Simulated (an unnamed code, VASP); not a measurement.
# Zr2CO2 (Zr2CO2 MXene, 4 layers): VASP beside the unnamed code, part 2 of 2

Wanted: the spread between two codes on one cell, functional and k mesh. The structure shown is frame 15 of the unnamed code's trajectory.

VASP 6.6.1 and the unnamed code.

So far: Starting point; the unnamed code: dynamics, PBE with D3(BJ).

## (3) VASP: single point, PBE with D3(BJ)

Level of this step: PBE with D3(BJ); plane waves and PAW (C, Zr_sv, O) (VASP).

The same cell, functional and mesh now go to VASP, with its own data sets and cutoff.

Lines of VASP's logs that name or quote its potential files are left out.

Contents of INCAR:

```
SYSTEM = Zr2CO2
PREC = Accurate
ENCUT = 520
EDIFF = 1E-06
NELM = 120
ISMEAR = 0
SIGMA = 0.01
LREAL = Auto
ALGO = Normal
GGA = PE
IVDW = 12
NBANDS = 376
LASPH = .TRUE.
LORBIT = 11
LWAVE = .FALSE.
LCHARG = .FALSE.
ISIF = 2
GGA_COMPAT = .FALSE.
EFERMI = MIDGAP
KPAR = 4
```

Contents of POSCAR:

```
Zr2CO2
1.0
    6.7524000000      0.0000000000      0.0000000000
   -3.3762000000      5.8477500000      0.0000000000
    0.0000000000      0.0000000000     40.7800000000
C Zr O
16 32 32
Direct
    0.0056919424      0.0014022487      0.2298111820
    0.0143555162      0.4894361079      0.2276115743
    0.5090616803      0.0083194391      0.2279548798
    0.5046645578      0.4945491856      0.2281289848
    0.1862583654      0.3520499337      0.4114565964
    0.1736463827      0.8387328460      0.4123933301
    0.6464625277      0.3296823565      0.4105076018
    0.6611202005      0.8367833782      0.4096125552
    0.9980734222      0.0071651490      0.5899019127
    0.0190812223      0.5041597196      0.5898651300
    0.4972874646      0.0135607712      0.5898504169
    0.5059501631      0.5146252832      0.5917606670
    0.1499238295      0.3292890428      0.7718832761
    0.1599129872      0.8423068702      0.7726557136
    0.6755787624      0.3545637211      0.7731780284
    0.6827240107      0.8324227267      0.7713388916
    0.1653556970      0.3239878586      0.2619372241
    0.3337562551      0.1670386046      0.1938057872
    0.1638462971      0.8337052713      0.2608435508
    0.3314132438      0.6651960156      0.1936954389
    0.6700499305      0.3321619426      0.2620671898
    0.8295477231      0.1661151725      0.1937248651
    0.6592016882      0.8257192937      0.2620009809
    0.8337722593      0.6660339447      0.1936635606
    0.3286812932      0.6663075542      0.4437567435
    0.4991649545      0.5034243940      0.3766135360
    0.3329123193      0.1691419777      0.4444188328
    0.4953036194      0.0029584028      0.3777072094
    0.8282697276      0.6623744175      0.4441834232
    0.0115009037      0.5054080629      0.3770524767
    0.8240296797      0.1590184259      0.4449730260
    0.9984778503      0.0010431362      0.3760814125
    0.1695902529      0.3275105810      0.6226140265
    0.3294503155      0.1660980719      0.5561402648
    0.1665380840      0.8379633192      0.6242226582
    0.3503734586      0.6775255440      0.5547229034
    0.6550508384      0.3294429481      0.6238965179
    0.8331747908      0.1642170065      0.5555762629
    0.6587703051      0.8344234962      0.6241172143
    0.8267299838      0.6620495062      0.5556522805
    0.3336879724      0.6599119319      0.8057405591
    0.5117018459      0.5004488906      0.7375772437
    0.3322321316      0.1627463554      0.8066478666
    0.5047054244      0.9983925441      0.7392545365
    0.8327243119      0.6724979693      0.8057479156
    0.9973470633      0.5041426190      0.7378567925
    0.8354882057      0.1726647001      0.8059857773
    0.9987573901      0.0006840238      0.7388155959
    0.3385311216      0.1529819161      0.2826753310
    0.1848446379      0.3366936001      0.1712064738
    0.3362187163      0.6538070198      0.2838965179
    0.1601976877      0.8235646189      0.1724276606
    0.8227565109      0.1817964174      0.2829720451
    0.6665947557      0.3275618828      0.1735188818
    0.8532486700      0.6725834723      0.2830946542
    0.6724960167      0.8347142063      0.1708925944
    0.5090014883      0.5068958146      0.4668317803
    0.3351932330      0.6840408704      0.3549828347
    0.5051603231      0.0070625454      0.4663707700
    0.3493914998      0.1679791373      0.3543771457
    0.0018917327      0.5145055791      0.4662236390
    0.8474851912      0.6795092129      0.3547008337
    0.0030783273      0.0144500021      0.4657552722
    0.8619215739      0.1727502031      0.3551250613
    0.3321089762      0.1762729255      0.6450931829
    0.1583543871      0.3275789834      0.5356253065
    0.3339917385      0.6634517549      0.6450662089
    0.1690990287      0.8365097687      0.5327685140
    0.8295208444      0.1658244624      0.6470255027
    0.6680732905      0.3456543115      0.5342766062
    0.8296073776      0.6645461930      0.6436758215
    0.6862952622      0.8443931427      0.5345855812
    0.4897708656      0.4995938609      0.8288205002
    0.3338838508      0.6597409260      0.7157822462
    0.5098446229      0.9976230174      0.8263511525
    0.3353730719      0.1663032790      0.7181951937
    0.0018320656      0.5041084178      0.8264320745
    0.8250903652      0.6550382626      0.7169127023
    0.0025460705      0.0076097644      0.8286316822
    0.8427419241      0.1646616220      0.7183325159
```

Contents of KPOINTS:

```
Automatic mesh
0
Gamma
2 2 1
0 0 0
```

Potentials, in the order of the species: C, Zr_sv and O (PBE family, release 64).

The run is started by

```console
> mpirun -np 8 vasp_std
```

Numbers of over 12 decimals in the logs are rounded to 6 here.

The log of the run:

```text
[banner, memory and clock lines left out]
running    8 mpi-ranks, on    1 nodes
[...]
|                                                                             |
|           W    W    AA    RRRRR   N    N  II  N    N   GGGG   !!!           |
|           W    W   A  A   R    R  NN   N  II  NN   N  G    G  !!!           |
|           W    W  A    A  R    R  N N  N  II  N N  N  G       !!!           |
|           W WW W  AAAAAA  RRRRR   N  N N  II  N  N N  G  GGG   !            |
|           WW  WW  A    A  R   R   N   NN  II  N   NN  G    G                |
|           W    W  A    A  R    R  N    N  II  N    N   GGGG   !!!           |
|                                                                             |
|     For optimal performance we recommend to set                             |
|       NCORE = 2 up to number-of-cores-per-socket                            |
|     NCORE specifies how many cores store one orbital (NPAR=cpu/NCORE).      |
|     This setting can greatly improve the performance of VASP for DFT.       |
|     The default, NCORE=1 might be grossly inefficient on modern             |
|     multi-core architectures or massively parallel machines. Do your        |
|     Unfortunately you need to use the default for GW and RPA                |
|     calculations (for HF NCORE is supported but not extensively tested      |
|     yet).                                                                   |
|                                                                             |

 LDA part: xc-table for (Slater+PW92), standard interpolation
 POSCAR, INCAR and KPOINTS ok, starting setup
[...]
entering main loop
       N       E                     dE             d eps       ncg     rms          rms(c)
DAV:   1     0.724270011003E+04    0.72427E+04   -0.33680E+05  3088   0.163E+03
DAV:   2    -0.523601564340E+02   -0.72951E+04   -0.70523E+04  3528   0.481E+02
DAV:   3    -0.828575486696E+03   -0.77622E+03   -0.76845E+03  3896   0.141E+02
DAV:   4    -0.904367515551E+03   -0.75792E+02   -0.75702E+02  5216   0.371E+01
[...]
DAV:  26    -0.752448205105E+03   -0.47273E-05   -0.28633E-07  2016   0.536E-04    0.189E-04
DAV:  27    -0.752448206543E+03   -0.14383E-05   -0.95153E-08  1832   0.362E-04    0.123E-04
DAV:  28    -0.752448207176E+03   -0.63350E-06   -0.49367E-08  1832   0.256E-04
   1 F= -.77180227E+03 E0= -.77180227E+03  d E =0.000000E+00
```

From OUTCAR (step 3):

```text
  FREE ENERGIE OF THE ION-ELECTRON SYSTEM (eV)
  ---------------------------------------------------
  free  energy   TOTEN  =      -771.8022721550 eV

  energy  without entropy=     -771.8022721550  energy(sigma->0) =     -771.80227215
```

## (4) Comparison

Known differences besides the potentials themselves: fixed occupations in the unnamed code, narrow Gaussian smearing in VASP; the cutoff is 420 eV in the unnamed code and 520 eV in VASP (PREC = Accurate, projectors in real space). Total energies have different zeros and are not compared.

Forces on 9 of the 80 atoms, those with the largest forces and the largest differences (eV/Å; atoms numbered as in POSCAR):

| atom | unnamed code x, y, z | VASP x, y, z |
| --- | --- | --- |
| C12 | 0.179, -0.540, -1.557 | 0.181, -0.542, -1.560 |
| Zr21 | -0.650, 0.257, -0.429 | -0.683, 0.282, -0.447 |
| Zr33 | -1.991, 0.912, 0.158 | -2.012, 0.917, 0.151 |
| Zr36 | -1.965, -0.909, 0.866 | -1.972, -0.913, 0.865 |
| Zr37 | 1.445, 0.524, 0.029 | 1.460, 0.525, 0.023 |
| Zr38 | 0.126, 1.483, 0.946 | 0.111, 1.495, 0.953 |
| Zr40 | 1.522, 0.287, 0.662 | 1.535, 0.296, 0.675 |
| O53 | 1.804, -1.211, 0.656 | 1.836, -1.235, 0.687 |
| O64 | -1.077, 0.623, 0.127 | -1.107, 0.636, 0.102 |

The forces differ by 11 meV/Å r.m.s., which is 2.0 % of the r.m.s. force of 0.57 eV/Å (both taken over all components).

## (5) What came out

```json
{"r.m.s. force difference (single point, PBE with D3(BJ))": "2.0 % of the r.m.s. force"}
```

**Reading.** The r.m.s. force difference is 2.0 % of the r.m.s. force (single point, PBE with D3(BJ)), within the 3 % picked in this series as the mark of a large difference. 1 further run of this series is not shown here. Such differences can come from data sets, numerical settings and the points named under the comparisons, not from the functional's error against experiment.

[Lines on the potential files, build, host, timing and source positions are cut from VASP's logs without a mark.]

[Logs are printed without paths, hosts, clocks, repeated set-up lines and the standing remarks that a program may print on its own settings, such as how far it seeks lower states.]

[Hosts, paths, dates, database ids (printed as entryN), source tags and the programs' standing remarks are cut or masked in the printed files.]
